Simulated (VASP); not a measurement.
All values below come from PBE GGA, VASP's PBE PAW potentials (set 64) (plane waves; VASP).

Input for VASP

**INCAR**
```
# general
SYSTEM  = ZrS2
PREC    = Normal
ENCUT   = 500
LREAL   = .FALSE.
LASPH   = .TRUE.
NBANDS  = 132

# electronic loop
EDIFF   = 1E-8
NELM    = 1
ALGO    = Exact

# smearing
ISMEAR  = 0
SIGMA   = 0.01

# functional
GGA     = PE

# output
LWAVE   = .TRUE.
LCHARG  = .FALSE.

# other
LOPTICS = .TRUE.
```

File KPOINTS:
```
Automatic mesh
0
Gamma
4 4 3
0 0 0
```

**POSCAR**
```
ZrS2
1
    3.6913800000     0.0000000000     0.0000000000
   -1.8456900000     3.1968290000     0.0000000000
    0.0000000000     0.0000000000     6.0410800000
Zr S
1 2
Direct
  0.0000000000   0.0000000000   0.0000000000
  0.6666670000   0.3333330000   0.7620900000
  0.3333330000   0.6666670000   0.2379100000
```

POTCAR, in this order: Zr_sv_GW S_GW (PBE.64 set). Program: vasp_std. Read from the step before: WAVECAR.

The resulting files:

**OSZICAR**
```
       N       E                     dE             d eps       ncg     rms          rms(c)
DIA:   1    -0.230976893662E+02   -0.23098E+02    0.00000E+00     0   0.000E+00
   1 F= -.23097689E+02 E0= -.23097689E+02  d E =-.128392E-45
 imaginary and real dielectric function
```

### OUTCAR
```
 val. band max:        4.0566444298   @ k =   0.0000   0.0000   0.0000

 cond. band min:       5.1671363765   @ k =   0.5000   0.0000   0.3333



 k-point     1 :       0.0000    0.0000    0.0000
  band No.  band energies     occupation
      1     -44.9275      2.00000
      2     -22.9955      2.00000
      3     -22.8402      2.00000
      4     -22.8401      2.00000
      5      -8.4657      2.00000
      6      -7.0683      2.00000
      7      -0.1031      2.00000
      8       1.3242      2.00000
      9       1.3242      2.00000
     10       4.0179      2.00000
     11       4.0179      2.00000
     12       4.0566      2.00000
     13       5.6623      0.00000
     14       5.6623      0.00000
     15       6.5061      0.00000
     16       9.0893      0.00000
     17       9.0893      0.00000
     18       9.8732      0.00000
     19       9.9902      0.00000
     20      13.6547      0.00000
     21      13.6547      0.00000
     22      15.8109      0.00000
     23      16.8254      0.00000
     24      17.9906      0.00000
     25      18.0001      0.00000
     26      18.0001      0.00000
     27      18.1778      0.00000
     28      18.1779      0.00000
     29      19.3036      0.00000
     30      19.3036      0.00000
     31      20.5333      0.00000
     32      21.1278      0.00000
     33      23.6899      0.00000
     34      24.4339      0.00000
     35      24.4339      0.00000
     36      27.6059      0.00000
     37      28.0044      0.00000
     38      28.0044      0.00000
     39      28.0090      0.00000
     40      28.0090      0.00000
     41      30.2023      0.00000
     42      30.2023      0.00000
     43      30.8412      0.00000
     44      32.1619      0.00000
     45      32.4547      0.00000
     46      32.4548      0.00000
     47      32.5961      0.00000
     48      34.4198      0.00000
     49      34.4198      0.00000
     50      34.6077      0.00000
     51      35.5416      0.00000
     52      35.5418      0.00000
...
```

The density is held fixed in this step, so its total energy and stress have no physical meaning.

The structure comes from a computed database's ZrS2 entry (P-3m1); how it stands against other phases isn't given here. The cell was not relaxed at this level. The k-mesh is coarse (spacing up to 0.49 per Å, 2π included), so the numbers may not be converged in it.
